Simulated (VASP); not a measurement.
The system is NaTaO2.

```
CELL_PARAMETERS angstrom
-1.97261 1.97261 3.59271
1.97261 -1.97261 3.59271
1.97261 1.97261 -3.59271
ATOMIC_POSITIONS crystal
Na 0.00000 0.00000 0.00000
Ta 0.50000 0.50000 0.00000
O 0.26062 0.26062 0.00000
O 0.73938 0.73938 0.00000
```

The cell was built by a generator and needn't be a form met in nature.

| Item | Value |
| --- | --- |
| Program | VASP 6.6.1 |
| Task | relaxation of cell and atoms |
| Functional | PBE |
| Potentials or basis | VASP PAW PBE potentials, release 64 (Na_pv, Ta_pv, O) |
| Cutoff | 520 eV |
| k mesh | 6 × 6 × 6 |
| Occupations | gaussian, width 0.15 eV |
| Spin | no spin polarisation |

At the start: pressure 46.6 GPa; volume 13.98 Å³/atom.

Problem. Where does the relaxation end?

Solution. Over 14 steps the energy falls by 588.9 meV/atom and the volume is 20.89 Å³/atom (+49.5 %); space group I4/mmm (No. 139, to 0.05 Å).

Step by step:
| step | energy change (eV) | largest force (eV/Å) | pressure (GPa) | volume (Å³) |
| --- | --- | --- | --- | --- |
| 1 | 0.0000 | 4.1099 | 46.58 | 55.92 |
| 2 | 7.6286 | 3.0280 | -21.98 | 92.94 |
| 3 | 2.6986 | 4.9829 | -17.47 | 76.24 |
| 4 | -0.0627 | 5.6338 | -7.83 | 66.93 |
| 5 | -1.0135 | 4.2490 | 7.43 | 61.32 |
| 6 | -1.0397 | 3.6202 | 13.03 | 60.21 |
| 7 | -1.0405 | 3.7643 | 11.26 | 60.44 |
| 8 | -2.0835 | 1.1923 | 0.75 | 72.50 |
| 9 | -2.1889 | 0.1857 | -1.34 | 79.58 |
| 10 | -1.8042 | 5.8272 | 14.50 | 78.86 |
| 11 | -2.2339 | 0.9826 | 2.12 | 79.42 |
| 12 | -2.3246 | 0.5211 | 0.92 | 81.61 |
| 13 | -2.3460 | 0.2706 | -0.29 | 84.87 |
| 14 | -2.3556 | 0.0683 | 0.07 | 83.58 |

Final structure:
```xyz
4
Lattice="-2.2902 2.2902 3.9839 2.2902 -2.2902 3.9839 2.2902 2.2902 -3.9839" Properties=species:S:1:pos:R:3 pbc="T T T"
Na    0.0000    0.0000    0.0000
Ta    0.0000    0.0000    3.9839
O     0.0000    0.0000    2.1520
O     0.0000    0.0000    5.8158
```

Caveat: the k mesh is coarse (spacing up to 0.38 Å⁻¹), so the values aren't converged; the volume moved by over 15 % at a fixed basis, so the end points are rough.

The PBE cell relaxation behind this (4 atoms in its input) took 2.1 min of wall time on 2 MPI ranks of Intel Xeon Platinum 8488C (Sapphire Rapids). Launch command: `mpirun -np 2 vasp_std > vasp.out`. The host was shared, so the time is rough.
